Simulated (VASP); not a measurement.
A cell of EuGe$_{2}$ (space group P-3m1) near equilibrium:

```
EuGe2
1.0
    4.29547     0.00000     0.00000
   -2.14773     3.71998     0.00000
    0.00000     0.00000     4.06705
Eu Ge
1 2
Direct
  0.00000   0.00000   0.00000
  0.66667   0.33333   0.51904
  0.33333   0.66667   0.48096
```

Level of theory: PBEsol GGA, VASP's PBE PAW potentials (set 64) (plane waves; VASP 6.6.1).

The 4f electrons are frozen in the core of the lanthanide potential, so 4f levels and their magnetism are missing.

| run | ΔE (meV/atom) | σxx | σyy | σzz | largest shear component, with its sign (GPa) | largest force (eV/Å) |
|---|---|---|---|---|---|---|
| as it is | 0.0 | 0.15 | 0.15 | 0.07 | 0.00 | 0.007 |
| after one change | 0.9 | 0.53 | -0.14 | 0.06 | -0.03 | 0.206 |
Stress is in GPa, positive when the cell is compressed.

Question: What was changed between the two runs?
A. atom 2 (Ge) moved by 0.025 Å along y
B. biaxial strain of +2.0 % in the xy plane
C. uniaxial strain of +2.0 % along z
D. uniaxial strain of -1.0 % along z

Answer: A, atom 2 (Ge) moved by 0.025 Å along y

The structure comes from a computed database's EuGe2 entry (P-3m1). Its Ge layers are almost flat, whereas those of real EuGe2 are clearly buckled, so this cell isn't the known phase's geometry.
